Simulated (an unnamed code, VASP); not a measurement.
# Cross-check of BaSc between VASP and the unnamed code, part 2 of 2

One calculation is typed for both programs; each brings its own data sets. How far apart do they land? The cell is generated by rule, not measured, and may not be a known phase. The cell is taken from a series of runs on this material, whose earlier steps may have relaxed, scaled, displaced or heated it; both programs get it as it stands.

VASP 6.6.1 and the unnamed code.

So far: The starting structure; VASP: relaxation of cell and atoms, LDA.

The structure was built from a prototype and need not be the compound's stable phase.

## Step 3: unnamed code: relaxation of cell and atoms, LDA

Level of this step: the unnamed code beside VASP: Kohn-Sham DFT, plane waves, LDA (unnamed code).

The unnamed code runs on its default PAW (the set named soft_2) files.

The same cell, functional (in two slightly different forms), mesh and smearing now go to the unnamed code, which takes its cutoff from its data sets.

Contents of input.yaml:

```yaml
crystal:
  lattice:
    - [4.0577067173, 0.0, 0.0]
    - [0.0, 4.0577067173, 0.0]
    - [0.0, 0.0, 4.0577067173]
  atoms:
    - { symbol: Ba, position: [0.0, 0.0, 0.0] }
    - { symbol: Sc, position: [0.5, 0.5, 0.5] }
kpoints:
  mp_grid: { grid: [10, 10, 10] }
hamiltonian:
  xc: lda
scf:
  occupations: { method: methfessel_paxton, width: 0.15 }
output:
  forces: true
  stress: true
  eigenvalues: true
  write_density: true
  write_potential: true
  elf: true
  volumetric_format: npy
relax:
  adjacent_minimum: "off"
  f_tol: 0.001
  max_steps: 60
  cell: { stress_tol: 0.01 }
```

Run with:

```bash
$ dft run input.yaml --threads 2 --pin off --max-ram 5120MiB --backend cpu --events-out ev --progress --plain --runs-dir out
```

Numbers of over 12 decimals in the logs are rounded to 6 here.

Output:

```text
Engine: dft, aarch64-unknown-linux-gnu
Pseudopotentials: kind: paw
Pseudopotential: Ba, paw, valence charge 10, recommended cutoff 420 eV (normal), Ba.paw
Pseudopotential: Sc, paw, valence charge 11, recommended cutoff 420 eV (normal), Sc.paw
Functional definition: SPW92
  exchange = slater_x
  correlation = pw_c
Crystal: 2 atoms, lattice volume = 66.810 Å³
Basis set: ecut = 420 eV, 1309 PW (Γ)
Bands: 15, of which v1, the nominal top of the filled ones, is band 11 counted from 1 (10 counted from 0)
Symmetry: 48 space group operations
Space group: Pm-3m (ITA 221), of the structure as read, at distance tolerance 4.1e-5 Å
k-points: 56 of 1000
Non-local potential: Ba, projectors of the file, l = 0: 3, l = 1: 2, l = 2: 2, l = 3: 2
Non-local potential: Sc, projectors of the file, l = 0: 3, l = 1: 2, l = 2: 3, l = 3: 1
PAW form: soft (Blöchl's): semilocal exchange-correlation on the pseudo side does not see the compensation charge
PAW frozen core: Ba, regenerated for the run's functional, and the local potential with it (the file was generated under x = pbe(κ = 0.804, μ = 0.219515), c = pbe(β = 0.066725))
PAW frozen core: Sc, regenerated for the run's functional, and the local potential with it (the file was generated under x = pbe(κ = 0.804, μ = 0.219515), c = pbe(β = 0.066725))
PAW one-centre angular grid: Ba, 194 points (default); XC on 64 Gauss nodes
PAW one-centre angular grid: Sc, 590 points (default); XC on 64 Gauss nodes
Initial density: superposition of atomic densities (neutral atoms: chi_scale 0, normalization atom), corrected by the library's trained network
Initial wavefunctions: pseudopotential atomic-orbital guess
Functional: x = slater, c = lda
SCF iter   1: F=—  HF=-7867.749149 eV  |F-HF|=—  |Δ(HF+E_count)|=         —  Δρ=4.59e-3  dr2=1.05e-2  ethr=1.77e-3  ⟨swp⟩=5.4  Hψ=4620  notcnv=0
preconditioner: auto → Kerker (q_TF=auto, 2.250 Å⁻¹)  [metal: Δε(μ)=0.022 eV  Ē_g=8.614 eV  σ=0.150 eV  W_gap=0.13  n_scr=18 (ndim 8)  ℏωp=15.1 eV  f_vac=0.000  D(μ)=3.76/eV (n_scr^D=32)]
SCF iter   2: F=—  HF=-7867.746955 eV  |F-HF|=—  |Δ(HF+E_count)|=   2.19e-3  S|Δr|=    0.00e0  Δρ=1.96e-3  dr2=1.58e-3  ethr=5.02e-5  ⟨swp⟩=2.7  Hψ=1894  notcnv=0
SCF iter   3: F=—  HF=-7867.746823 eV  |F-HF|=—  |Δ(HF+E_count)|=   1.32e-4  S|Δr|=    0.00e0  Δρ=1.05e-3  dr2=5.12e-4  ethr=7.51e-6  ⟨swp⟩=1.0  Hψ=840  notcnv=0
SCF iter   4: F=—  HF=-7867.746782 eV  |F-HF|=—  |Δ(HF+E_count)|=   4.05e-5  S|Δr|=    0.00e0  Δρ=4.75e-4  dr2=1.13e-4  ethr=2.44e-6  ⟨swp⟩=1.0  Hψ=840  notcnv=0
SCF iter   5: F=—  HF=-7867.746770 eV  |F-HF|=—  |Δ(HF+E_count)|=   1.28e-5  S|Δr|=    0.00e0  Δρ=1.01e-4  dr2=5.26e-6  ethr=5.37e-7  ⟨swp⟩=2.4  Hψ=1189  notcnv=0
SCF iter   6: F=—  HF=-7867.746768 eV  |F-HF|=—  |Δ(HF+E_count)|=   1.52e-6  S|Δr|=    0.00e0  Δρ=1.21e-5  dr2=1.03e-7  ethr=2.50e-8  ⟨swp⟩=2.1  Hψ=1250  notcnv=0
SCF iter   7: F=-7867.746768 eV  HF=-7867.746768 eV  |F-HF|=6.28e-11  |Δ(HF+E_count)|=   8.89e-9  S|Δr|=    0.00e0  Δρ=7.48e-7  dr2=3.58e-10  ethr=4.76e-10  ⟨swp⟩=8.3  Hψ=5463  notcnv=0
SCF 1 converged in 7 iterations: F = -7867.746768 eV  dr2 = 3.58e-10
  greatest PAW one-centre occupation: 0.998 electrons in one spin orbital (limit 2), on the Sc atom at site 1 (counted from 0), in its partial waves of l = 0
relax step   1: F+E_penalty+E_count = -7867.74676817 eV  Δ(F+E_penalty+E_count) = +0.000e0 eV  max|allowed force component| = 1.174e-28 eV/Å  Δτ_max = 0.0000 Å  P = -0.010 GPa  Ω = 66.810 Å³  (7 SCF iters, dr2 threshold 1.00e-7 eV, accepted)
Initial density: handed on by an earlier stage of this run
Initial wavefunctions: pseudopotential atomic-orbital guess (no wavefunctions were taken with the density)
iter 1 solved again at ethr=2.48e-8 eV; its pass at ethr=3.10e-3 eV (dr2=5.22e-6 eV) is discarded
SCF iter   1: F=—  HF=-7867.746768 eV  |F-HF|=—  |Δ(HF+E_count)|=         —  Δρ=9.08e-7  dr2=7.37e-10  ethr=2.48e-8  ⟨swp⟩=3.3  Hψ=7416  notcnv=0
preconditioner: auto → Kerker (q_TF=auto, 2.250 Å⁻¹)  [metal: Δε(μ)=0.016 eV  Ē_g=8.579 eV  σ=0.150 eV  W_gap=0.09  n_scr=18 (ndim 8)  ℏωp=15.1 eV  f_vac=0.000  D(μ)=3.80/eV (n_scr^D=32)]
SCF iter   2: F=—  HF=-7867.746768 eV  |F-HF|=—  |Δ(HF+E_count)|=   3.56e-7  S|Δr|=    0.00e0  Δρ=6.76e-7  dr2=3.23e-10  ethr=3.51e-12  ⟨swp⟩=3.3  Hψ=1994  notcnv=0
SCF iter   3: F=—  HF=-7867.746768 eV  |F-HF|=—  |Δ(HF+E_count)|=  3.73e-11  S|Δr|=    0.00e0  Δρ=3.52e-7  dr2=8.08e-11  ethr=1.54e-12  ⟨swp⟩=2.0  Hψ=954  notcnv=0
SCF iter   4: F=—  HF=-7867.746768 eV  |F-HF|=—  |Δ(HF+E_count)|=  1.00e-11  S|Δr|=    0.00e0  Δρ=2.14e-7  dr2=5.31e-11  ethr=3.85e-13 (applied; sched 1.00e-12)  ⟨swp⟩=2.5  Hψ=1420  notcnv=0
SCF iter   5: F=—  HF=-7867.746768 eV  |F-HF|=—  |Δ(HF+E_count)|=  7.28e-12  S|Δr|=    0.00e0  Δρ=5.81e-8  dr2=3.95e-12  ethr=2.53e-13 (applied; sched 1.00e-12)  ⟨swp⟩=2.0  Hψ=918  notcnv=0
SCF iter   6: F=-7867.746768 eV  HF=-7867.746768 eV  |F-HF|=1.82e-12  |Δ(HF+E_count)|=  5.46e-12  S|Δr|=    0.00e0  Δρ=1.22e-8  dr2=1.53e-13  ethr=1.00e-12  ⟨swp⟩=4.1  Hψ=3382  notcnv=0
SCF 2 converged in 6 iterations: F = -7867.746768 eV  dr2 = 1.53e-13
relax step   2: F+E_penalty+E_count = -7867.74676817 eV  Δ(F+E_penalty+E_count) = -5.457e-11 eV  max|allowed force component| = 2.302e-28 eV/Å  Δτ_max = 0.0000 Å  P = -0.010 GPa  Ω = 66.810 Å³  stress off target by 9.51e-3 GPa  SCF on the basis re-selected at this cell (its energy is not comparable with the rows above)  (6 SCF iters)
basis re-selected at this cell: Δ(F+E_penalty+E_count) = -5.457e-11 eV, ΔP = -0.000 GPa vs the last step (what re-selecting the basis moved, of the pressure what is left beyond the Pulay correction that the steps carried, after the strain that the cell walked since its last selection, with what the two solves' SCF thresholds leave and, on support functions, any second-order correction that the steps lacked; it is no  [...]
SCF converged after 6 iterations
Stability not checked: this state was not tested for a lower state beside it, because cold or Methfessel-Paxton smearing, or corrected tetrahedra, fill the levels in a way that the test cannot read (fill_not_monotonic; see scf.lower_state_search)
Free energy (F): -7867.746768 eV
Harris-Foulkes:  -7867.746768 eV  (|F-HF|=1.82e-12)
Internal energy: -7867.745953 eV  (E = F + TS)
E sigma→0 (E₀):  -7867.746564 eV
Entropy (-TS):   -0.000815 eV (-0.408 meV/atom)
Fermi energy:    8.959194 eV
--- Per-component energies (eV) ---
  E_band       = -218.500194
  E_kinetic    = 429.122313
  E_local      = -1189.984277  (includes V_loc(G=0)·N_el)
  E_nonlocal   = 149.014505
  E_hartree    = 406.539547
  E_xc         = -269.193796
  E_vxc        = -263.446674  (∫ρ·V_xc dr)
  E_paw        = -5968.190977  (= ΣΔE_a)
  E_vpaw       = -156.285149  (= ΣTr[D̂ρ^β])
  E_aug_tail   = 0.000008  (compensation charges beyond the density's cutoff)
  E_ewald      = -1425.640714
  E_core_change = 0.587438  (= ΣΔE_core)
  E_smearing   = -0.000815  (= −TS)
  E_closure    = -0.000000  (closes the sum)
  Σ components = -7867.746768   (vs F -7867.746768, Δ=0.00e0)
--- Forces (eV/Å), atoms counted from 1 ---
  atom   1  Ba     0.00000000     0.00000000     0.00000000
  atom   2  Sc    -0.00000000     0.00000000    -0.00000000
  max |Σ_I F_I| component: 4.48e-28 eV/Å
--- Stress (GPa, compression-positive) ---
       -0.009507       0.000000      -0.000000
       -0.000000      -0.009507       0.000000
        0.000000       0.000000      -0.009507
  P = ⅓ Tr σ = -0.0095 GPa (-0.095 kbar)
--- Band table (eV; the first three rows and the last of 56) ---
  k-point 0: bands = [... 7 lower, -3.5928, 5.3343, 7.8694, 7.8694, 10.2290, 10.2290, 10.2290, 12.2593]
  k-point 1: bands = [... 7 lower, -3.5881, 5.4923, 7.9370, 7.9850, 10.2130, 10.2130, 10.2535, 12.0956]
  k-point 2: bands = [... 7 lower, -3.5758, 5.9264, 8.1357, 8.2747, 10.1810, 10.1810, 10.3200, 11.6593]
  k-point 55: bands = [... 7 lower, -4.1037, 8.5580, 8.5580, 8.5580, 9.8993, 9.8993, 9.8993, 11.1286]
--- Relaxed structure (1 steps of the walk, 1 accepted, 1 SCFs on fresh bases) ---
  F+E_penalty+E_count = -7867.74676817 eV   max|allowed force component| = 2.302e-28 eV/Å   (the final SCF, on the basis selected at the relaxed cell)
  cell:  # Å, volume = 66.8101 Å³
    - [4.0577067173, 0.0, 0.0]
    - [0.0, 4.0577067173, 0.0]
    - [0.0, 0.0, 4.0577067173]
  atoms:
    - { symbol: Ba, position: [0.0, 0.0, 0.0] }
    - { symbol: Sc, position: [0.500000, 0.500000, 0.500000] }
```

The job ended after 4.7 s (2 threads of Arm Neoverse V1, shared host; peak memory 0.37 GiB).

## Step 4: Side by side

Known differences besides the potentials themselves: the two LDA forms differ slightly; the cutoff is 420 eV in the unnamed code and 600 eV in VASP; VASP's log shows a relativistic correction to its local exchange, the unnamed code's none; the unnamed code adds a Pulay correction to the stress that steers its cell, VASP none. Total energies have different zeros and are not compared.

Compared:

```tsv
quantity	unnamed code	VASP	difference
volume (Å³)	66.81	67.80	-1.45 %
edge a after relaxation, in the typed setting (Å)	4.058	4.078	-0.49 %
```

## Step 5: Outcome

| Item | Value |
| --- | --- |
| difference in volume (relaxation of cell and atoms, LDA) | -1.5 % |

What this shows: The difference in volume is -1.5 % (relaxation of cell and atoms, LDA), beyond the 1.2 % picked in this series as the mark of a large difference, as far as the stopping tolerances let one tell. What causes the difference of the relaxation of cell and atoms, LDA pair stays open here. Such differences can come from data sets, numerical settings and the points named under the comparisons, not from the functional's error against experiment.

[Lines on the potential files, build, host, timing and source positions are cut from VASP's logs without a mark.]

[Logs are printed without paths, hosts, clocks, repeated set-up lines and the standing remarks that a program may print on its own settings, such as how far it seeks lower states.]

[Hosts, paths, dates, database ids (printed as entryN), source tags and the programs' standing remarks are cut or masked in the printed files.]

[VASP runs that did not converge can be left out without a line of their own.]
